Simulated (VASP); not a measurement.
Method: r2SCAN+rVV10, VASP's PBE PAW potentials (set 64) (plane waves; VASP 6.6.1).

The input files of a VASP run:

POSCAR:
```
Si
1
    0.0000000000     2.7155000000     2.7155000000
    2.7155000000     0.0000000000     2.7155000000
    2.7155000000     2.7155000000     0.0000000000
Si
2
Direct
  0.0000000000   0.0000000000   0.0000000000
  0.2500000000   0.2500000000   0.2500000000
```

### INCAR
```
SYSTEM = Si
NELM = 100   # most electronic steps
CPARAM = 0.0093
ISMEAR = 0   # Gaussian
PREC = Accurate
LMIXTAU = .TRUE.
METAGGA = R2SCAN
LCHARG = .FALSE.
IBRION = 2   # conjugate gradients
BPARAM = 11.95
NSW = 60
ENCUT = 520   # plane-wave cut-off (eV)
LUSE_VDW = .TRUE.
SIGMA = 0.05
LASPH = .TRUE.   # aspherical one-centre terms
LREAL = .FALSE.   # projection in real space or not
LWAVE = .FALSE.
EDIFF = 1E-6   # SCF stop (eV)
ISIF = 3   # ions, shape and volume
EDIFFG = -0.01
ALGO = Normal
```

KPOINTS:
```
Regular mesh
0
G
 8 8 8
0 0 0
```

POTCAR, in this order: Si (PBE.64 set). Program: vasp_std.

Question: Predict the energy per atom (σ→0).

Answer: 
The energy per atom (σ→0) is -8.701 eV/atom.

**OSZICAR**
```
...
DAV:   9    -0.173802469780E+02    0.13160E-01   -0.69867E-02   512   0.219E+00    0.278E-01
DAV:  10    -0.174010534390E+02   -0.20806E-01   -0.22192E-02   464   0.133E+00    0.903E-02
DAV:  11    -0.174012331631E+02   -0.17972E-03   -0.29398E-04   688   0.166E-01    0.567E-02
DAV:  12    -0.174012477055E+02   -0.14542E-04   -0.18187E-04   496   0.168E-01    0.438E-02
DAV:  13    -0.174012517917E+02   -0.40862E-05   -0.74803E-05   504   0.121E-01    0.201E-02
DAV:  14    -0.174012606334E+02   -0.88417E-05   -0.87669E-06   528   0.376E-02    0.105E-02
DAV:  15    -0.174012615626E+02   -0.92921E-06   -0.10984E-06   544   0.152E-02
   1 F= -.17401262E+02 E0= -.17401262E+02  d E =-.174013E+02
```

The compound is Si in the diamond structure. The relaxation stopped at its first step, as the starting cell already met the stopping criterion.
